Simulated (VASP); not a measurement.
# Na in VASP: a series of runs

Na is run at these levels: PBE+D3(BJ); tasks: single point.

Everything below comes from runs of VASP 6.6.1. Logs are shortened: lines on timing, memory, paths and dates and some standing lists are left out, and cuts for length are marked.

### 1 The cell of the first run

The cell holds a disordered packing, 48 atoms: a = 11.936 Å, b = 11.936 Å, c = 11.936 Å, α = 90.00°, β = 90.00°, γ = 90.00°.

### 2 Single point, PBE+D3(BJ)

The input, INCAR:

```
  PREC = Accurate
  ENCUT = 520
  EDIFF = 1E-7
  ISMEAR = -1
  SIGMA = 0.05
  LREAL = Auto
  LASPH = T
  NELM = 80
  ALGO = Normal
  ISIF = 2
  LWAVE = F
  LCHARG = T
  GGA = PE
  IVDW = 12
  LELF = T
  LVHAR = T
  NBANDS = 198
```

The input, KPOINTS:

```
regular mesh
0
Gamma
  1 1 1
```

The input, POSCAR:

```
Na
1.0
   11.9360660000      0.0000000000      0.0000000000
    0.0000000000     11.9360660000      0.0000000000
    0.0000000000      0.0000000000     11.9360660000
Na
48
Direct
    0.4731039523      0.9992069414     -0.0091152311
    0.9972800083      0.3944180604      0.1659675809
    0.7567903864      0.3312230345      0.6218296715
    0.1332683650      0.7095637708      0.5534738162
    0.0640579568      0.8800386995      0.3166118552
    0.4059042569     -0.0425098186      0.6436375268
    0.2812819567      0.3418630561      0.7298049458
    0.2799247256      0.4715875398      1.0305740602
    0.9232941574      0.5203221899      0.4691076608
    0.5056858767      0.2562066932      0.0357990648
    0.6710837557      0.0470758121      0.5167783087
    0.7238900991      0.8169274533      1.0610531142
    0.1369965615      0.3903547450      0.4602772806
    0.0291972246      0.5374048702      0.7533637967
    0.5239749847      0.4583000798      0.8251629976
    0.3638636046      0.5763540517      0.6200367860
    0.2168218574      0.7255321812      0.8158550732
    0.8176898486      0.3734898919      0.9133662632
    0.5690568400      0.1763897753      0.7976162330
    0.8090940516      0.6226088227      0.2468820129
    0.0810484795     -0.0271027322      0.6074279415
    0.4846823065      0.7471054533      0.1621304708
    0.4470819783      0.7297463000      0.8640954231
    0.9743662610      0.1316849287      0.3527125269
    1.0287811746      0.2529560410      0.6713350948
    0.0200065918      0.6322267320     -0.0019436890
    0.8556336736      0.7803157255      0.5299065873
    0.2097843628      0.8316810581      0.0477041598
    0.8389615138      0.0675348142      0.8044107665
    0.2467563433      0.2092397948      0.1995548617
    0.7211086132      0.3540948919      0.3119872159
    0.2418719870      0.0992035399      0.4589954513
    0.1632112289      0.6144654361      0.2484235593
    0.5964528011      0.7764702373      0.4542367644
    0.7515625333      0.5907306478      0.7466195311
    0.3892991208      0.4489335096      0.2953569459
    1.0756475375      0.2747052505     -0.0576236760
    0.1965555485      0.0471009460      0.8276177427
    0.7886685613     -0.0668729546      0.2823710928
    0.3353449956      0.7885261358      0.3866265485
    0.6433275419      0.8480767449      0.7232449955
    0.5074955182      0.0557302548      0.2650454513
   -0.0101540993     -0.0033595659      0.0520104363
    0.4865757277      0.2650119394      0.5208164901
    0.9568563042      0.8187203388      0.7951782438
    0.6253567968      0.5614077536      1.0287225288
    0.6179171596      0.5289179869      0.4966209135
    0.7488648270      0.1553778272      0.0721426976
```

Potentials or basis: VASP PAW PBE potentials, release 64 (Na_pv).

Launch:

```console
$ cat potpaw_PBE.64/Na_pv/POTCAR > POTCAR
$ mpirun -np 1 vasp_gam > vasp.out
```

OUTCAR:

```text
PREC = Accurate
   ENCUT = 520
   EDIFF = 1E-7
   ISMEAR = -1
   LREAL = Auto
   LASPH = T
   NELM = 80
   ISIF = 2
   GGA = PE
   IVDW = 12
 IVDW          = 12

 ion  position               nearest neighbor table
   1  0.473  0.999  0.991-
   2  0.997  0.394  0.166-
   3  0.757  0.331  0.622-
   4  0.133  0.710  0.553-
   5  0.064  0.880  0.317-
   6  0.406  0.957  0.644-
[... 40 lines left out ...]
  47  0.618  0.529  0.497-
  48  0.749  0.155  0.072-

  LATTYP: Found a simple cubic cell.
 ALAT       =    11.9360660000

  Lattice vectors:

 A1 = (  11.9360660000,   0.0000000000,   0.0000000000)
 A2 = (   0.0000000000,  11.9360660000,   0.0000000000)
 A3 = (   0.0000000000,   0.0000000000,  11.9360660000)

Analysis of symmetry for initial positions (statically):
=====================================================================
 Subroutine PRICEL returns:
 Original cell was already a primitive cell.

 Routine SETGRP: Setting up the symmetry group for a
 simple cubic supercell.

 Subroutine GETGRP returns: Found  1 space group operations
 (whereof  1 operations were pure point group operations)
 out of a pool of 48 trial point group operations.

The static configuration has the point symmetry C_1 .

Analysis of symmetry for dynamics (positions and initial velocities):
=====================================================================
 Subroutine PRICEL returns:
 Original cell was already a primitive cell.

 Routine SETGRP: Setting up the symmetry group for a
 simple cubic supercell.

 Subroutine GETGRP returns: Found  1 space group operations
 (whereof  1 operations were pure point group operations)
 out of a pool of 48 trial point group operations.

The dynamic configuration has the point symmetry C_1 .

 Subroutine INISYM returns: Found  1 space group operations
 (whereof  1 operations are pure point group operations),
 and found     1 'primitive' translations

----------------------------------------------------------------------------------------

                                     Primitive cell

  volume of cell :    1700.5274

  direct lattice vectors                    reciprocal lattice vectors
    11.936066000  0.000000000  0.000000000     0.083779698  0.000000000  0.000000000
     0.000000000 11.936066000  0.000000000     0.000000000  0.083779698  0.000000000
     0.000000000  0.000000000 11.936066000     0.000000000  0.000000000  0.083779698

  length of vectors
    11.936066000 11.936066000 11.936066000     0.083779698  0.083779698  0.083779698

  position of ions in fractional coordinates (direct lattice)
     0.473103952  0.999206941  0.990884769
     0.997280008  0.394418060  0.165967581
     0.756790386  0.331223034  0.621829672
     0.133268365  0.709563771  0.553473816
     0.064057957  0.880038699  0.316611855
     0.405904257  0.957490181  0.643637527
[... 40 lines left out ...]
     0.617917160  0.528917987  0.496620914
     0.748864827  0.155377827  0.072142698

  ion indices of the primitive-cell ions
   primitive index   ion index
                 1           1
                 2           2
                 3           3
                 4           4
                 5           5
                 6           6
[... 40 lines left out ...]
                47          47
                48          48

----------------------------------------------------------------------------------------

 KPOINTS: regular mesh

Automatic generation of k-mesh.
 Grid dimensions read from file:
 generate k-points for:    1    1    1

 Generating k-lattice:

  Cartesian coordinates                     Fractional coordinates (reciprocal lattice)
     0.083779698  0.000000000  0.000000000     1.000000000  0.000000000  0.000000000
     0.000000000  0.083779698  0.000000000     0.000000000  1.000000000  0.000000000
     0.000000000  0.000000000  0.083779698     0.000000000  0.000000000  1.000000000

  Length of vectors
     0.083779698  0.083779698  0.083779698

  Shift w.r.t. Gamma in fractional coordinates (k-lattice)
     0.000000000  0.000000000  0.000000000

 Subroutine IBZKPT returns following result:
 ===========================================

 Found      1 irreducible k-points:

 Following reciprocal coordinates:
            Coordinates               Weight
  0.000000  0.000000  0.000000      1.000000
   k-points           NKPTS =      1   k-points in BZ     NKDIM =      1   number of bands    NBANDS=    198
   number of dos      NEDOS =    301   number of ions     NIONS =     48
   total plane-waves  NPLWV = 729000
   dimension x,y,z NGX =    90 NGY =   90 NGZ =   90
   dimension x,y,z NGXF=   180 NGYF=  180 NGZF=  180
   ions per type =              48
   NGX,Y,Z   is equivalent  to a cutoff of  12.54, 12.54, 12.54 a.u.
   NGXF,Y,Z  is equivalent  to a cutoff of  25.07, 25.07, 25.07 a.u.
 SYSTEM =  unknown system
   PREC   = accura    normal or accurate (medium, high low for compatibility)
   ISTART =      0    job   : 0-new  1-cont  2-samecut
   ICHARG =      2    charge: 1-file 2-atom 10-const
   ISPIN  =      1    spin polarized calculation?
   LNONCOLLINEAR =      F non collinear calculations
   LSORBIT =      F    spin-orbit coupling
   LASPH  =      T    aspherical Exc in radial PAW
   ENCUT  =  520.0 eV  38.22 Ry    6.18 a.u.  22.19 22.19 22.19*2*pi/ulx,y,z
   NELM   =     80;   NELMIN=  2; NELMDL= -5     # of ELM steps
   EDIFF  = 0.1E-06   stopping-criterion for ELM
   LREAL  =      T    real-space projection
   EDIFFG = 0.1E-05   stopping-criterion for IOM
   NSW    =      0    number of steps for IOM
   IBRION =     -1    ionic relax: 0-MD 1-quasi-New 2-CG
   NFREE  =      0    steps in history (QN), initial steepest desc. (CG)
   ISIF   =      2    stress and relaxation
   ISYM   =      2    0-nonsym 1-usesym 2-fastsym
   POTIM  = 0.5000    time-step for ionic-motion
   TEBEG  =    0.0;   TEEND  =   0.0 temperature during run
   PSTRESS=    0.0 pullay stress
   NELECT =     336.0000    total number of electrons
   NUPDOWN=      -1.0000    fix difference up-down
   EMIN   =  10.00;   EMAX   =-10.00  energy-range for DOS
   EFERMI =   0.00;   METHOD = LEGACY
   ISMEAR =    -1;   SIGMA  =   0.05  broadening in eV -4-tet -1-fermi 0-gaus
   EFERMI_NEDOS =   21; number of points for ismear=-14 and -15
   IALGO  =     38    algorithm
   IMIX   =      4    mixing-type and parameters
     AMIX     =   0.40;   BMIX     =  1.00
     AMIX_MAG =   1.60;   BMIX_MAG =  1.00
  volume/ion in A,a.u.               =      35.43       239.08
  Fermi-wavevector in a.u.,A,eV,Ry     =   0.953513  1.801879 12.370246  0.909187
  Thomas-Fermi vector in A             =   2.082175
   LORBIT       =      0    0 simple, 1 ext, 2 COOP (PROOUT), +10 PAW based schemes
   GGA     = PE    functional components
   LHFCALC =     F    Hartree Fock is set to
   AEXX    =    0.0000 exact exchange contribution
   IVDW    =    12    specifies the selected vdW correction
   LEPSILON=     F    determine dielectric tensor
   LRPA    =     F    only Hartree local field effects (RPA)
 non-spin polarized calculation
  energy-cutoff  :      520.00
  volume of cell :     1700.53
 maximum number of plane-waves:     22909
 NGX is ok and might be reduce to    90
   NGX = 45   NGY = 45   NGZ = 45

 number of electron     336.0000043 magnetization

 Free energy of the ion-electron system (eV)
  ---------------------------------------------------
  ext. energy  EPLUGINS =         0.00000000
  ---------------------------------------------------
  free energy    TOTEN  =       -61.93978990 eV

  energy without entropy =      -61.50095726  energy(sigma->0) =      -61.72037358

 E-fermi :   0.3182     XC(G=0):  -6.5990

 val. band max:        0.3016594736   @ k =   0.0000   0.0000   0.0000
 cond. band min:       0.3247133401   @ k =   0.0000   0.0000   0.0000
 fundamental gap:      0.0230538665
 Fermi energy:         0.3182231781

 k-point     1 :       0.0000    0.0000    0.0000
  band No.  band energies     occupation
      1     -24.7362      2.00000
      2     -24.6638      2.00000
      3     -24.6507      2.00000
      4     -24.6465      2.00000
      5     -24.6380      2.00000
      6     -24.6333      2.00000
[... 172 lines left out ...]
    179       1.9837      0.00000
    180       2.0045      0.00000
 [bands above 180 left out]

------------------------ aborting loop because EDIFF is reached ----------------------------------------

 Edisp (eV)   -7.70309

 E8    (eV) :    -3.7506

  FORCE on cell =-STRESS in cart. coord.  units (eV):
  Direction    XX          YY          ZZ          XY          YZ          ZX
  --------------------------------------------------------------------------------------
  -------------------------------------------------------------------------------------
  Total       1.47988    -0.16582     0.94645    -2.06395    -0.75767     0.53487
  in kB       1.39429    -0.15623     0.89171    -1.94458    -0.71385     0.50394
  external pressure =        0.71 kB  Pullay stress =        0.00 kB

 VOLUME and BASIS-vectors are now :
 -----------------------------------------------------------------------------
  energy-cutoff  :      520.00
  volume of cell :     1700.53
      direct lattice vectors                 reciprocal lattice vectors
    11.936066000  0.000000000  0.000000000     0.083779698  0.000000000  0.000000000
     0.000000000 11.936066000  0.000000000     0.000000000  0.083779698  0.000000000
     0.000000000  0.000000000 11.936066000     0.000000000  0.000000000  0.083779698

 POSITION                                       TOTAL-FORCE (eV/Angst)
 -----------------------------------------------------------------------------------
      5.64700     11.92660     11.82727        -0.025405     -0.306119     -0.115177
     11.90360      4.70780      1.98100        -0.073410     -0.095177      0.231989
      9.03310      3.95350      7.42220         0.039855     -0.205008      0.027595
      1.59070      8.46940      6.60630        -0.069900     -0.058970     -0.156344
      0.76460     10.50420      3.77910         0.088472     -0.146336     -0.071339
      4.84490     11.42867      7.68250        -0.083916     -0.046676     -0.009264
[... 40 lines left out ...]
      7.37550      6.31320      5.92770        -0.116840     -0.030563     -0.021476
      8.93850      1.85460      0.86110         0.042756     -0.102698      0.176308
 -----------------------------------------------------------------------------------
    total drift:                                0.000664      0.001984      0.000486

  FREE ENERGIE OF THE ION-ELECTRON SYSTEM (eV)
  ---------------------------------------------------
  free  energy   TOTEN  =       -69.6428765629 eV

  energy  without entropy=      -69.2040439200  energy(sigma->0) =      -69.42346024
```

Run time: 6.7 min. Hardware: 1 thread of Intel Xeon Platinum 8559C (Emerald Rapids), shared host; peak memory 1.2 GiB.

Results:

```yaml
Free_energy: -69.6429 eV
Pressure: 0.1 GPa
Largest_force: 0.593 eV/Å
Dispersion_energy_per_atom: -0.160 eV
```

Forces on the atoms (eV/Å):
```
Na  -0.025 -0.306 -0.115
Na  -0.073 -0.095  0.232
Na   0.040 -0.205  0.028
Na  -0.070 -0.059 -0.156
Na   0.088 -0.146 -0.071
Na  -0.084 -0.047 -0.009
Na   0.044 -0.182  0.117
Na   0.051  0.086 -0.227
Na  -0.111 -0.048  0.035
Na  -0.169  0.474  0.315
Na   0.143  0.168  0.025
Na   0.114  0.218 -0.513
Na   0.357 -0.125 -0.162
Na   0.064 -0.363 -0.168
Na  -0.083 -0.209 -0.269
Na   0.142  0.046 -0.232
Na  -0.188  0.065 -0.199
Na  -0.087  0.006  0.031
Na   0.052 -0.098 -0.288
Na   0.005  0.134 -0.017
Na  -0.278 -0.035 -0.120
Na  -0.133 -0.033  0.135
Na   0.397  0.034  0.184
Na  -0.110  0.363  0.070
Na  -0.157 -0.121 -0.163
Na  -0.288 -0.024  0.283
Na   0.067  0.156 -0.043
Na   0.187  0.193  0.338
Na  -0.034  0.070 -0.066
Na  -0.144 -0.099 -0.156
Na  -0.109 -0.294 -0.179
Na   0.194  0.151 -0.108
Na  -0.150 -0.010  0.118
Na  -0.096  0.158 -0.212
Na   0.003  0.178  0.021
Na   0.261  0.015  0.091
Na   0.115 -0.080  0.077
Na   0.174  0.011  0.245
Na  -0.140  0.032  0.075
Na  -0.016  0.213  0.031
Na   0.142  0.082  0.237
Na   0.031 -0.027  0.183
Na   0.048  0.063  0.028
Na  -0.094  0.041 -0.071
Na  -0.125  0.019  0.198
Na   0.122 -0.239  0.293
Na  -0.117 -0.031 -0.021
Na   0.043 -0.103  0.176
```

Caveat: the k points lie up to 0.53 Å⁻¹ apart.

(Part 1 of 2 ends here.)
